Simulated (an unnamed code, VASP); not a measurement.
# Mg3BeS in VASP and in the unnamed code

```
Mg Be S
1.0
     4.42333    0.00000    0.00000
     0.00000    4.42333    0.00000
     0.00000    0.00000    4.42333
Mg Be S
3 1 1
Direct
  0.00000 0.50000 0.50000
  0.50000 0.00000 0.50000
  0.50000 0.50000 0.00000
  0.00000 0.00000 0.00000
  0.50000 0.50000 0.50000
```

Change from the starting cell: species swapped into the Ca3GeN type (Pm-3m, No. 221).

Alike in both runs: task relaxation of cell and atoms; functional PBE; k mesh 4 × 4 × 4; occupations gaussian, width 0.1 eV; no spin polarisation.

```csv
,VASP,unnamed code
version,VASP 6.6.1,unnamed code
potentials or method,"VASP PAW PBE potentials, release 64 (Mg, Be, S)","scalar-relativistic, plane waves, PAW"
plane-wave cutoff (eV),600,420
valence electrons in the cell,14,38
```

VASP gave:

| Quantity | Value |
| --- | --- |
| gap on the k mesh at the Fermi level, each at its own relaxed structure (eV) | none |
| relaxed volume (Å³/atom) | 21.79 |
| relaxed cell length with the largest relative difference (Å) | 4.776 |
| energy change over the relaxation (meV/atom) | -193 |

Problem. What did the unnamed code give for the same quantities?

Solution. gap on the k mesh at the Fermi level, each at its own relaxed structure (eV): none; relaxed volume (Å³/atom): 21.97; relaxed cell length with the largest relative difference (Å): 4.789; energy change over the relaxation (meV/atom): -196.

A gap of «none» marks a metal or a gap that the smearing closes. The two sets of potentials don't hold the same shells in valence.

Caveats: the volume moved by over 15 % (VASP).

Time and hardware:

- unnamed code: 15 s of wall time on 1 thread of an Intel Xeon at 2.5 GHz (Skylake/Cascade Lake), started by `dft run input.yaml --threads 1 --pin off --max-ram 2560MiB --backend cpu --events-out ev --progress --plain --runs-dir out`.

Each time is that of a single run on a host shared with other jobs, which can slow it. The unnamed code's time covers its whole relaxation, of 5 steps. The unnamed code was a development build. These times show the scale of the cost.
